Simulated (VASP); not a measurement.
# LaBi (P1) in VASP: further runs, part 2 of 2

VASP 6.6.1. Earlier steps stand in the parts before.

### Step 3. Single point, r2SCAN

This run uses another cell than the first one, of 51.76 Å³/atom.

Input file POSCAR:

```
LaBi
1.0
    0.0000000000      3.7267390000      3.7267390000
    3.7267390000      0.0000000000      3.7267390000
    3.7267390000      3.7267390000      0.0000000000
La Bi
1 1
Direct
   -0.0082138835     -0.0092815730      0.0038202300
    0.2525862423      0.2607472646      0.2560426153
```

Input file INCAR.step1:

```
PREC     = Accurate       # precision mode
ENCUT    = 520            # plane-wave cutoff, eV
ISMEAR   = -1             # smearing method
SIGMA    = 0.052          # smearing width, eV
LREAL    = F              # projectors in reciprocal space
LASPH    = T              # aspherical terms in the spheres
NELM     = 100            # most SCF steps
NBANDS   = 20             # bands
GGA      = PE             # functional
ALGO     = Normal         # electronic algorithm
EDIFF    = 1E-4           # SCF threshold, eV
LWAVE    = T              # write WAVECAR
LCHARG   = F              # write CHGCAR
```

Input file INCAR.step2:

```
PREC     = Accurate       # precision mode
ENCUT    = 520            # plane-wave cutoff, eV
EDIFF    = 1E-6           # SCF threshold, eV
ISMEAR   = -1             # smearing method
SIGMA    = 0.052          # smearing width, eV
LREAL    = F              # projectors in reciprocal space
LASPH    = T              # aspherical terms in the spheres
NELM     = 100            # most SCF steps
ALGO     = Normal         # electronic algorithm
ISIF     = 2              # what is computed and relaxed
LWAVE    = F              # write WAVECAR
LCHARG   = F              # write CHGCAR
METAGGA  = R2SCAN         # meta-GGA
LMIXTAU  = T            
NBANDS   = 20             # bands
ISTART   = 1
```

Input file KPOINTS:

```
Automatic mesh
0
Gamma
  4 4 4
```

Potentials or basis: VASP PAW PBE potentials, release 64 (La, Bi_d).

Launch:

```sh
cat potpaw_PBE.64/La/POTCAR potpaw_PBE.64/Bi_d/POTCAR > POTCAR
cp INCAR.step1 INCAR
mpirun -np 1 vasp_std > vasp.out
cp INCAR.step2 INCAR
mpirun -np 1 vasp_std > vasp.out
```

OUTCAR:

```text
PREC = Accurate
   ENCUT = 520
   EDIFF = 1E-6
   ISMEAR = -1
   LREAL = F
   LASPH = T
   NELM = 100
   ISIF = 2
   METAGGA = R2SCAN
   ISTART = 1

 ion  position               nearest neighbor table
   1  0.992  0.991  0.004-   2 3.14   2 3.18   2 3.22   2 3.37
   2  0.253  0.261  0.256-   1 3.14   1 3.18   1 3.22   1 3.37

  LATTYP: Found a face centered cubic cell.
 ALAT       =     7.4534780000

  Lattice vectors:

 A1 = (   0.0000000000,   3.7267390000,   3.7267390000)
 A2 = (   3.7267390000,   0.0000000000,   3.7267390000)
 A3 = (   3.7267390000,   3.7267390000,   0.0000000000)

Analysis of symmetry for initial positions (statically):
=====================================================================
 Subroutine PRICEL returns:
 Original cell was already a primitive cell.

 Routine SETGRP: Setting up the symmetry group for a
 face centered cubic supercell.

 Subroutine GETGRP returns: Found  1 space group operations
 (whereof  1 operations were pure point group operations)
 out of a pool of 48 trial point group operations.

The static configuration has the point symmetry C_1 .

Analysis of symmetry for dynamics (positions and initial velocities):
=====================================================================
 Subroutine PRICEL returns:
 Original cell was already a primitive cell.

 Routine SETGRP: Setting up the symmetry group for a
 face centered cubic supercell.

 Subroutine GETGRP returns: Found  1 space group operations
 (whereof  1 operations were pure point group operations)
 out of a pool of 48 trial point group operations.

The dynamic configuration has the point symmetry C_1 .

 Subroutine INISYM returns: Found  1 space group operations
 (whereof  1 operations are pure point group operations),
 and found     1 'primitive' translations

----------------------------------------------------------------------------------------

                                     Primitive cell

  volume of cell :     103.5183

  direct lattice vectors                    reciprocal lattice vectors
     0.000000000  3.726739000  3.726739000    -0.134165553  0.134165553  0.134165553
     3.726739000  0.000000000  3.726739000     0.134165553 -0.134165553  0.134165553
     3.726739000  3.726739000  0.000000000     0.134165553  0.134165553 -0.134165553

  length of vectors
     5.270404837  5.270404837  5.270404837     0.232381555  0.232381555  0.232381555

  position of ions in fractional coordinates (direct lattice)
     0.991786117  0.990718427  0.003820230
     0.252586242  0.260747265  0.256042615

  ion indices of the primitive-cell ions
   primitive index   ion index
                 1           1
                 2           2

----------------------------------------------------------------------------------------

 KPOINTS: Automatic mesh

Automatic generation of k-mesh.
 Grid dimensions read from file:
 generate k-points for:    4    4    4

 Generating k-lattice:

  Cartesian coordinates                     Fractional coordinates (reciprocal lattice)
    -0.033541388  0.033541388  0.033541388     0.250000000  0.000000000  0.000000000
     0.033541388 -0.033541388  0.033541388     0.000000000  0.250000000  0.000000000
     0.033541388  0.033541388 -0.033541388     0.000000000  0.000000000  0.250000000

  Length of vectors
     0.058095389  0.058095389  0.058095389

  Shift w.r.t. Gamma in fractional coordinates (k-lattice)
     0.000000000  0.000000000  0.000000000

 Subroutine IBZKPT returns following result:
 ===========================================

 Found     36 irreducible k-points:

 Following reciprocal coordinates:
            Coordinates               Weight
  0.000000  0.000000  0.000000      1.000000
  0.250000  0.000000  0.000000      2.000000
  0.000000  0.250000  0.000000      2.000000
  0.000000  0.000000  0.250000      2.000000
  0.250000  0.250000  0.250000      2.000000
  0.500000  0.000000  0.000000      1.000000
[... 16 lines left out ...]
  0.250000  0.500000  0.500000      2.000000
  0.500000  0.000000  0.250000      2.000000
 [... further k-points ...]
   k-points           NKPTS =     36   k-points in BZ     NKDIM =     36   number of bands    NBANDS=     20
   number of dos      NEDOS =    301   number of ions     NIONS =      2
   total plane-waves  NPLWV =  64000
   dimension x,y,z NGX =    40 NGY =   40 NGZ =   40
   dimension x,y,z NGXF=    80 NGYF=   80 NGZF=   80
   ions per type =               1   1
   NGX,Y,Z   is equivalent  to a cutoff of  12.62, 12.62, 12.62 a.u.
   NGXF,Y,Z  is equivalent  to a cutoff of  25.23, 25.23, 25.23 a.u.
 SYSTEM =  unknown system
   PREC   = accura    normal or accurate (medium, high low for compatibility)
   ISTART =      1    job   : 0-new  1-cont  2-samecut
   ICHARG =      0    charge: 1-file 2-atom 10-const
   ISPIN  =      1    spin polarized calculation?
   LNONCOLLINEAR =      F non collinear calculations
   LSORBIT =      F    spin-orbit coupling
   LASPH  =      T    aspherical Exc in radial PAW
   ENCUT  =  520.0 eV  38.22 Ry    6.18 a.u.   9.80  9.80  9.80*2*pi/ulx,y,z
   NELM   =    100;   NELMIN=  2; NELMDL=  0     # of ELM steps
   EDIFF  = 0.1E-05   stopping-criterion for ELM
   LREAL  =      F    real-space projection
   EDIFFG = 0.1E-04   stopping-criterion for IOM
   NSW    =      0    number of steps for IOM
   IBRION =     -1    ionic relax: 0-MD 1-quasi-New 2-CG
   NFREE  =      0    steps in history (QN), initial steepest desc. (CG)
   ISIF   =      2    stress and relaxation
   ISYM   =      2    0-nonsym 1-usesym 2-fastsym
   POTIM  = 0.5000    time-step for ionic-motion
   TEBEG  =    0.0;   TEEND  =   0.0 temperature during run
   PSTRESS=    0.0 pullay stress
   NELECT =      26.0000    total number of electrons
   NUPDOWN=      -1.0000    fix difference up-down
   EMIN   =  10.00;   EMAX   =-10.00  energy-range for DOS
[... 5 lines left out ...]
     AMIX     =   0.40;   BMIX     =  1.00
     AMIX_MAG =   1.60;   BMIX_MAG =  1.00
  volume/ion in A,a.u.               =      51.76       349.29
  Fermi-wavevector in a.u.,A,eV,Ry     =   1.032905  1.951907 14.515952  1.066892
  Thomas-Fermi vector in A             =   2.167125
   LORBIT       =      0    0 simple, 1 ext, 2 COOP (PROOUT), +10 PAW based schemes
   METAGGA = R2SCAN    functional components
   LHFCALC =     F    Hartree Fock is set to
   AEXX    =    0.0000 exact exchange contribution
   IVDW    =     0    specifies the selected vdW correction
   LEPSILON=     F    determine dielectric tensor
   LRPA    =     F    only Hartree local field effects (RPA)
 non-spin polarized calculation
  energy-cutoff  :      520.00
  volume of cell :      103.52
 maximum number of plane-waves:      2788
   NGX = 19   NGY = 19   NGZ = 19

 number of electron      25.9999999 magnetization

 Free energy of the ion-electron system (eV)
  ---------------------------------------------------
  ext. energy  EPLUGINS =         0.00000000
  ---------------------------------------------------
  free energy    TOTEN  =       -89.72868559 eV

  energy without entropy =      -89.72868538  energy(sigma->0) =      -89.72868548

 E-fermi :   3.8238     XC(G=0):  -8.1864

 val. band max:        3.0822991071   @ k =   0.5000   0.5000   0.0000
 cond. band min:       4.5681951630   @ k =   0.2500  -0.2500   0.5000
 fundamental gap:      1.4858960559
 Fermi energy:         3.8237822562

 k-point     1 :       0.0000    0.0000    0.0000
  band No.  band energies     occupation
      1     -30.8220      2.00000
      2     -18.3430      2.00000
      3     -18.3348      2.00000
      4     -18.3197      2.00000
      5     -18.2809      2.00000
      6     -18.2808      2.00000
[... 12 lines left out ...]
     19       5.5459      0.00000
     20       5.5556      0.00000

 k-point     2 :       0.2500    0.0000    0.0000
  band No.  band energies     occupation
      1     -30.8206      2.00000
      2     -18.3368      2.00000
      3     -18.3241      2.00000
      4     -18.3162      2.00000
      5     -18.2810      2.00000
      6     -18.2809      2.00000
[... 12 lines left out ...]
     19       5.5369      0.00000
     20       5.5502      0.00000
[... 465 lines left out ...]
      3     -18.3244      2.00000
      4     -18.3009      2.00000
      5     -18.2820      2.00000
      6     -18.2801      2.00000
[... 12 lines left out ...]
     19       5.5468      0.00000
     20       5.5862      0.00000

 k-point    24 :       0.5000    0.0000    0.2500
  band No.  band energies     occupation
      1     -30.8188      2.00000
      2     -18.3276      2.00000
      3     -18.3184      2.00000
      4     -18.3050      2.00000
      5     -18.2823      2.00000
      6     -18.2803      2.00000
[... 12 lines left out ...]
     19       5.5470      0.00000
     20       5.5860      0.00000

 [... further k-points ...]
[... 5 lines left out ...]
  --------------------------------------------------------------------------------------
  -------------------------------------------------------------------------------------
  Total       -0.4627880     -0.4258903     -0.5135476     -0.6952518     -0.4779799     -0.2191511
  in kB       -7.1626826     -6.5916087     -7.9483013    -10.7605826     -7.3978118     -3.3918550
  external PRESSURE =      -7.2341975 kB  Pullay stress =       0.0000000 kB

 VOLUME and BASIS-vectors are now :
 -----------------------------------------------------------------------------
  energy-cutoff  :      520.00
  volume of cell :      103.52
      direct lattice vectors                 reciprocal lattice vectors
     0.000000000  3.726739000  3.726739000    -0.134165553  0.134165553  0.134165553
     3.726739000  0.000000000  3.726739000     0.134165553 -0.134165553  0.134165553
     3.726739000  3.726739000  0.000000000     0.134165553  0.134165553 -0.134165553

 POSITION                                       TOTAL-FORCE (eV/Angst)
 -----------------------------------------------------------------------------------
      3.70639      3.71037      7.38828         0.266458      0.096096      0.401131
      1.92594      1.89553      1.91306        -0.266458     -0.096096     -0.401131
 -----------------------------------------------------------------------------------
    total drift:                               -0.000656     -0.000106      0.000037

  FREE ENERGIE OF THE ION-ELECTRON SYSTEM (eV)
  ---------------------------------------------------
  free  energy   TOTEN  =       -89.7286855922 eV

  energy  without entropy=      -89.7286853762  energy(sigma->0) =      -89.72868548
```

Wall time 3.6 min (1 thread of Intel Xeon 6975P-C (Granite Rapids), shared host); peak memory 0.31 GiB.

Results:

* Free energy: -89.7287 eV
* Pressure: -0.7 GPa
* Largest force: 0.491 eV/Å
* Band gap on the k mesh: 1.49 eV (least direct gap 1.51 eV)

Forces on the atoms (eV/Å):
```
La   0.266  0.096  0.401
Bi  -0.266 -0.096 -0.401
```

Stress tensor (GPa, compression positive):
```
-0.72 -1.08 -0.34
-1.08 -0.66 -0.74
-0.34 -0.74 -0.79
```

Caveat: the atoms stand as in a frame of molecular dynamics; the PAW data sets were made with another functional, which shifts forces and pressure a little; spin-orbit coupling is left out, which moves the levels of the heavy elements.
